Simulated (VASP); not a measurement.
Computed with PBEsol GGA, VASP's PBE PAW potentials (set 64) (plane waves; VASP).

VASP input:

### KPOINTS
```
Automatic mesh
0
Gamma
9 9 7
0 0 0
```

### INCAR
```
SYSTEM = PtTe2
PREC = Accurate; ENCUT = 500; LREAL = .FALSE.
LASPH = .TRUE.
EDIFF = 1E-6; NELM = 100; ALGO = Normal
LMAXMIX = 6
ISMEAR = 1; SIGMA = 0.1
GGA = PS
IBRION = 2; NSW = 40; ISIF = 3
EDIFFG = -0.02; PSTRESS = 100
LWAVE = .FALSE.; LCHARG = .FALSE.
```

File POSCAR:
```
PtTe2
1.0
  1.9806802315  -3.4306380384   0.0000000000
  1.9806802315   3.4306380384   0.0000000000
  0.0000000000   0.0000000000   4.8063165568
Te Pt
2 1
Direct
  0.3333330000   0.6666670000   0.2770570184
  0.6666670000   0.3333330000   0.7229429816
  0.0000000000   1.0000000000   1.0000000000
```

POTCAR, in this order: Te Pt (PBE.64 set). Program: vasp_std.

Unless said otherwise, spin-orbit coupling is left out, though it shifts the bands of the heavy elements here.

Q: Estimate the energy per atom (σ→0, without the PV term) and band gap (on the k-mesh).

A: 
```yaml
energy per atom (σ→0): -5.020 eV/atom
band gap (on the k-mesh): none (metal, semimetal or under 0.01 eV)
```

**OSZICAR**
```
...
   2 F= -.10982519E+02 E0= -.10982163E+02  d E =0.292127E-04
       N       E                     dE             d eps       ncg     rms          rms(c)
DAV:   1    -0.150614343033E+02    0.34482E-02   -0.28222E-03  2210   0.451E-01    0.776E-02
DAV:   2    -0.150613398954E+02    0.94408E-04   -0.76394E-04  2175   0.274E-01    0.501E-02
DAV:   3    -0.150613162863E+02    0.23609E-04   -0.80628E-05  2147   0.928E-02    0.234E-02
DAV:   4    -0.150613132148E+02    0.30715E-05   -0.12463E-05  2245   0.200E-02    0.959E-03
DAV:   5    -0.150613127950E+02    0.41988E-06   -0.32087E-06  1591   0.139E-02
   3 F= -.10982563E+02 E0= -.10982199E+02  d E =-.150804E-04
```

The compound is PtTe2 in the 1T layered structure. This run relaxes it under an external pressure of 10 GPa, so F and E0 in the OSZICAR include the PV term, while the energies on the DAV lines don't. Symmetry was kept, so distortions that lower it aren't found.
